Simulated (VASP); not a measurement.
Output of a VASP run:

OUTCAR:
```
 ion  position               nearest neighbor table
   1  0.500  0.500  0.500-   2 2.59   2 2.59   2 2.59   2 2.59   2 2.59   2 2.59   2 2.59   2 2.59
  LATTYP: Found a simple cubic cell.
 ALAT       =     2.9902300000
 Subroutine PRICEL returns:
 Original cell was already a primitive cell.
 Subroutine GETGRP returns: Found 48 space group operations
The static configuration has the point symmetry O_h .
The dynamic configuration has the point symmetry O_h .
 Subroutine INISYM returns: Found 48 space group operations
 Subroutine IBZKPT returns following result:
 Found     56 irreducible k-points:

 Following reciprocal coordinates:
            Coordinates               Weight
  0.000000  0.000000  0.000000      1.000000
  0.090909  0.000000  0.000000      6.000000
  0.181818  0.000000  0.000000      6.000000
  0.272727  0.000000  0.000000      6.000000
  0.363636  0.000000  0.000000      6.000000
  0.454545  0.000000  0.000000      6.000000
  0.090909  0.090909  0.000000     12.000000
  0.181818  0.090909  0.000000     24.000000
  0.272727  0.090909  0.000000     24.000000
  0.363636  0.090909  0.000000     24.000000
  0.454545  0.090909  0.000000     24.000000
  0.181818  0.181818  0.000000     12.000000
  0.272727  0.181818  0.000000     24.000000
  0.363636  0.181818  0.000000     24.000000
  0.454545  0.181818  0.000000     24.000000
  0.272727  0.272727  0.000000     12.000000
  0.363636  0.272727  0.000000     24.000000
  0.454545  0.272727  0.000000     24.000000
  0.363636  0.363636  0.000000     12.000000
  0.454545  0.363636  0.000000     24.000000
  0.454545  0.454545  0.000000     12.000000
  0.090909  0.090909  0.090909      8.000000
  0.181818  0.090909  0.090909     24.000000
  0.272727  0.090909  0.090909     24.000000
  0.363636  0.090909  0.090909     24.000000
  0.454545  0.090909  0.090909     24.000000
  0.181818  0.181818  0.090909     24.000000
  0.272727  0.181818  0.090909     48.000000
  0.363636  0.181818  0.090909     48.000000
  0.454545  0.181818  0.090909     48.000000
  0.272727  0.272727  0.090909     24.000000
  0.363636  0.272727  0.090909     48.000000
  0.454545  0.272727  0.090909     48.000000
  0.363636  0.363636  0.090909     24.000000
  0.454545  0.363636  0.090909     48.000000
  0.454545  0.454545  0.090909     24.000000
  0.181818  0.181818  0.181818      8.000000
  0.272727  0.181818  0.181818     24.000000
  0.363636  0.181818  0.181818     24.000000
  0.454545  0.181818  0.181818     24.000000
   k-points           NKPTS =     56   k-points in BZ     NKDIM =     56   number of bands    NBANDS=     17
   number of dos      NEDOS =    301   number of ions     NIONS =      2
   total plane-waves  NPLWV =   8000
   dimension x,y,z NGX =    20 NGY =   20 NGZ =   20
   dimension x,y,z NGXF=    40 NGYF=   40 NGZF=   40
   ions per type =               1   1
   PREC   = accura    normal or accurate (medium, high low for compatibility)
   ISTART =      0    job   : 0-new  1-cont  2-samecut
   ICHARG =      2    charge: 1-file 2-atom 10-const
   ISPIN  =      1    spin polarized calculation?
   LNONCOLLINEAR =      F non collinear calculations
   LSORBIT =      F    spin-orbit coupling
   INIWAV =      1    electr: 0-lowe 1-rand  2-diag
   ENCUT  =  400.0 eV  29.40 Ry    5.42 a.u.   4.88  4.88  4.88*2*pi/ulx,y,z
   NELM   =    100;   NELMIN=  2; NELMDL= -5     # of ELM steps
   EDIFF  = 0.1E-05   stopping-criterion for ELM
   LREAL  =      F    real-space projection
   NLSPLINE    = F    spline interpolate recip. space projectors
   LMAXMIX     =    4 max onsite mixed and CHGCAR
   VOSKOWN=      0    Vosko Wilk Nusair interpolation
   EDIFFG = -.1E-01   stopping-criterion for IOM
   NSW    =     60    number of steps for IOM
   NBLOCK =      1;   KBLOCK =     60    inner block; outer block
   IBRION =      2    ionic relax: 0-MD 1-quasi-New 2-CG
   NFREE  =      1    steps in history (QN), initial steepest desc. (CG)
...
```

File OSZICAR:
```
...
DAV:   4    -0.117131292823E+02   -0.45347E-01   -0.45326E-01  2019   0.691E+00
DAV:   5    -0.117139615297E+02   -0.83225E-03   -0.83222E-03  2060   0.968E-01    0.932E+00
DAV:   6    -0.113250202235E+02    0.38894E+00   -0.19169E+00  2247   0.267E+01    0.463E+00
DAV:   7    -0.112968357205E+02    0.28185E-01   -0.99693E-02  2144   0.335E+00    0.250E+00
DAV:   8    -0.112856977625E+02    0.11138E-01   -0.30001E-02  2052   0.253E+00    0.307E-01
DAV:   9    -0.112843508598E+02    0.13469E-02   -0.48709E-03  2282   0.170E+00    0.832E-02
DAV:  10    -0.112843222250E+02    0.28635E-04   -0.39982E-04  2552   0.363E-01    0.393E-02
DAV:  11    -0.112843207562E+02    0.14688E-05   -0.53635E-05  2187   0.128E-01    0.934E-03
DAV:  12    -0.112843207423E+02    0.13913E-07   -0.19016E-06  1150   0.215E-02
   1 F= -.11284321E+02 E0= -.11284893E+02  d E =-.112843E+02
       N       E                     dE             d eps       ncg     rms          rms(c)
DAV:   1    -0.177670910198E+02   -0.64828E+01   -0.10126E+02  2000   0.143E+02    0.250E+01
DAV:   2    -0.115762151400E+02    0.61909E+01   -0.32449E+01  1991   0.803E+01    0.625E+00
DAV:   3    -0.113451359501E+02    0.23108E+00   -0.95086E-01  2787   0.217E+01    0.346E+00
DAV:   4    -0.112624570989E+02    0.82679E-01   -0.22312E-01  2142   0.796E+00    0.197E+00
DAV:   5    -0.112351975964E+02    0.27260E-01   -0.31942E-02  2342   0.575E+00    0.144E-01
DAV:   6    -0.112355318123E+02   -0.33422E-03   -0.48809E-03  1939   0.649E-01    0.101E-01
DAV:   7    -0.112355370577E+02   -0.52453E-05   -0.86183E-05  2050   0.887E-02    0.382E-02
DAV:   8    -0.112355387856E+02   -0.17279E-05   -0.72795E-06  2014   0.296E-02    0.932E-03
DAV:   9    -0.112355389648E+02   -0.17919E-06   -0.15291E-07   976   0.541E-03
   2 F= -.11235539E+02 E0= -.11236068E+02  d E =0.487818E-01
       N       E                     dE             d eps       ncg     rms          rms(c)
DAV:   1    -0.138006263282E+02   -0.25651E+01   -0.38427E+01  1966   0.998E+01    0.112E+01
DAV:   2    -0.116136228416E+02    0.21870E+01   -0.20135E+01  1953   0.410E+01    0.384E+00
DAV:   3    -0.113653729543E+02    0.24825E+00   -0.14967E+00  2279   0.189E+01    0.250E+00
DAV:   4    -0.113306424987E+02    0.34730E-01   -0.55782E-02  1950   0.290E+00    0.119E+00
DAV:   5    -0.113181110675E+02    0.12531E-01   -0.72936E-03  2320   0.203E+00    0.616E-02
DAV:   6    -0.113182263202E+02   -0.11525E-03   -0.12774E-03  1953   0.362E-01    0.458E-02
DAV:   7    -0.113182322614E+02   -0.59413E-05   -0.28515E-05  2424   0.143E-01    0.108E-02
DAV:   8    -0.113182312381E+02    0.10234E-05   -0.83853E-06  1955   0.531E-02    0.230E-03
DAV:   9    -0.113182311591E+02    0.78998E-07   -0.30061E-07   971   0.823E-03
   3 F= -.11318231E+02 E0= -.11318794E+02  d E =-.339104E-01
       N       E                     dE             d eps       ncg     rms          rms(c)
DAV:   1    -0.113186719452E+02   -0.44071E-03   -0.66991E-03  1970   0.124E+00    0.154E-01
DAV:   2    -0.113182842178E+02    0.38773E-03   -0.30862E-03  1968   0.583E-01    0.434E-02
DAV:   3    -0.113182531637E+02    0.31054E-04   -0.17956E-04  2376   0.236E-01    0.230E-02
DAV:   4    -0.113182470419E+02    0.61218E-05   -0.13351E-05  2022   0.553E-02    0.102E-02
DAV:   5    -0.113182451162E+02    0.19257E-05   -0.12520E-06  1556   0.320E-02    0.907E-04
DAV:   6    -0.113182451570E+02   -0.40804E-07   -0.46514E-07   967   0.830E-03
   4 F= -.11318245E+02 E0= -.11318808E+02  d E =-.339244E-01
```

**OUTCAR**
```
------------------------ aborting loop because EDIFF is reached ----------------------------------------
  FORCE on cell =-STRESS in cart. coord.  units (eV):
  Direction    XX          YY          ZZ          XY          YZ          ZX
  --------------------------------------------------------------------------------------
  Total       -0.0081584     -0.0081584     -0.0081584     -0.0000000      0.0000000     -0.0000000
  in kB       -0.5109743     -0.5109743     -0.5109743     -0.0000000      0.0000000     -0.0000000
  external PRESSURE =      -0.5109743 kB  Pullay stress =       0.0000000 kB
  volume of cell :       25.58
      direct lattice vectors                 reciprocal lattice vectors
     2.946496771 -0.000000000  0.000000000     0.339386084  0.000000000 -0.000000000
    -0.000000000  2.946496771  0.000000000     0.000000000  0.339386084  0.000000000
     0.000000000 -0.000000000  2.946496771    -0.000000000 -0.000000000  0.339386084
  FREE ENERGIE OF THE ION-ELECTRON SYSTEM (eV)
  ---------------------------------------------------
  free  energy   TOTEN  =       -11.3182451570 eV

  energy  without entropy=      -11.3199323939  energy(sigma->0) =      -11.31880757

 reached required accuracy - stopping structural energy minimisation
```
(Selected blocks of OUTCAR.)

**POSCAR**
```
ZnRh
1
    2.9902300000     0.0000000000     0.0000000000
    0.0000000000     2.9902300000     0.0000000000
    0.0000000000     0.0000000000     2.9902300000
Zn Rh
1 1
Direct
  0.5000000000   0.5000000000   0.5000000000
  0.0000000000   0.0000000000   0.0000000000
```

**Question.** Write an INCAR and KPOINTS that could have produced this output.

**Answer.** Several could match; the one computed here: the input of the run itself, LDA (Ceperley-Alder, Perdew-Zunger), plane waves, VASP's LDA PAW potentials (set 64).

### INCAR
```
! general
SYSTEM  = ZnRh
PREC    = Accurate
ENCUT   = 400
LREAL   = F
LASPH   = T

! electronic loop
EDIFF   = 1E-6
NELM    = 100
ALGO    = Normal
LMAXMIX = 4

! smearing
ISMEAR  = 1
SIGMA   = 0.1

! ions
IBRION  = 2
NSW     = 60
ISIF    = 3
EDIFFG  = -0.01

! output
LWAVE   = F
LCHARG  = F
```

KPOINTS:
```
K-points
0
Gamma
11 11 11
```

POTCAR, in this order: Zn Rh_pv (LDA.64 set). Program: vasp_std.

Energy and stress use the plane-wave basis of the starting cell.

The structure comes from a computed database's ZnRh entry (Pm-3m); how it stands against other phases isn't given here. This run relaxes it. Symmetry was kept, so distortions that lower it aren't found. The electron count is odd and the run is not spin-polarised, which forces a metal.
